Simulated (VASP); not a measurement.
Output of a VASP run:

OSZICAR:
```
       N       E                     dE             d eps       ncg     rms          rms(c)
DAV:   1     0.210482922575E+03    0.21048E+03   -0.12164E+04  3200   0.161E+03
DAV:   2    -0.156330785280E+01   -0.21205E+03   -0.20964E+03  3392   0.416E+02
DAV:   3    -0.206653495870E+02   -0.19102E+02   -0.18729E+02  4816   0.108E+02
DAV:   4    -0.212068217199E+02   -0.54147E+00   -0.54120E+00  4008   0.188E+01
DAV:   5    -0.212220155279E+02   -0.15194E-01   -0.15192E-01  5024   0.286E+00    0.227E+01
DAV:   6    -0.198795252186E+02    0.13425E+01   -0.16130E+01  4264   0.395E+01    0.108E+01
DAV:   7    -0.196298487033E+02    0.24968E+00   -0.86454E+00  4384   0.230E+01    0.766E+00
DAV:   8    -0.194619226591E+02    0.16793E+00   -0.15984E+00  4392   0.115E+01    0.231E+00
DAV:   9    -0.194643410197E+02   -0.24184E-02   -0.51758E-02  4408   0.223E+00    0.535E-01
DAV:  10    -0.194640840425E+02    0.25698E-03   -0.88903E-03  4384   0.886E-01    0.152E-01
DAV:  11    -0.194641403875E+02   -0.56345E-04   -0.38859E-04  3776   0.218E-01    0.742E-02
DAV:  12    -0.194641427867E+02   -0.23992E-05   -0.35514E-04  4296   0.186E-01    0.213E-02
DAV:  13    -0.194641400368E+02    0.27499E-05   -0.29416E-05  4056   0.572E-02    0.474E-03
DAV:  14    -0.194641403290E+02   -0.29215E-06   -0.12078E-06  2360   0.105E-02
   1 F= -.90600823E+01 E0= -.90601482E+01  d E =-.906008E+01
```

**OUTCAR**
```
------------------------ aborting loop because EDIFF is reached ----------------------------------------
  FORCE on cell =-STRESS in cart. coord.  units (eV):
  Direction    XX          YY          ZZ          XY          YZ          ZX
  --------------------------------------------------------------------------------------
  Total       10.3715134     10.3715444     10.3741921      0.0000000      0.0000000      0.0000000
  in kB      448.5923702    448.5937113    448.7082265      0.0000000      0.0000000      0.0000000
  external PRESSURE =      -1.3685640 kB  Pullay stress =     450.0000000 kB
  volume of cell :       37.04
      direct lattice vectors                 reciprocal lattice vectors
     1.481092610 -2.565331486  0.000000000     0.337588613 -0.194906585  0.000000000
     1.481092610  2.565331486  0.000000000     0.337588613  0.194906585  0.000000000
     0.000000000  0.000000000  4.874669004     0.000000000  0.000000000  0.205142134
  FREE ENERGIE OF THE ION-ELECTRON SYSTEM (eV)
  ---------------------------------------------------
  free  energy   TOTEN  =       -19.4641403290 eV

  energy  without entropy=      -19.4643380407  energy(sigma->0) =      -19.46420623
  enthalpy is  TOTEN    =        -9.0600823081 eV   P V=       10.4040580208

 reached required accuracy - stopping structural energy minimisation
```
(Selected blocks of OUTCAR.)

POSCAR:
```
TiS2
1
    1.4810926100    -2.5653314858     0.0000000000
    1.4810926100     2.5653314858    -0.0000000000
   -0.0000000000     0.0000000000     4.8746690039
Ti S
1 2
Direct
  0.0000000000   0.0000000000   0.0000000000
  0.3333330000   0.6666670000   0.3064900562
  0.6666670000   0.3333330000   0.6935099438
```

Task: Write an INCAR and KPOINTS that could have produced this output.

Result: One answer among several that fit: the input of the run itself, PBEsol GGA, plane waves, VASP's PBE PAW potentials (set 64).

### KPOINTS
```
Automatic mesh
0
Gamma
12 12 6
0 0 0
```

**INCAR**
```
# general
SYSTEM =TiS2
PREC   =Accurate
ENCUT  =500
LREAL  =F
LASPH  =T   # aspherical one-centre terms

# electronic loop
EDIFF  =1E-6   # SCF stop (eV)
NELM   =100
ALGO   =Normal   # blocked Davidson
LMAXMIX=4

# smearing
ISMEAR =1   # Methfessel-Paxton
SIGMA  =0.1

# functional
GGA    =PS   # PBEsol

# ions
IBRION =2
NSW    =40
ISIF   =3
EDIFFG =-0.02   # ionic stop
PSTRESS=450

# output
LWAVE  =F
LCHARG =F
```

POTCAR, in this order: Ti_sv S (PBE.64 set). Program: vasp_std.

Without a dispersion term in the relaxation, distances and binding between the weakly bound layers, chains or molecules are unreliable, and so is what depends on them.

The compound is TiS2 in the 1T layered structure. It was relaxed first under an external pressure of 45 GPa.
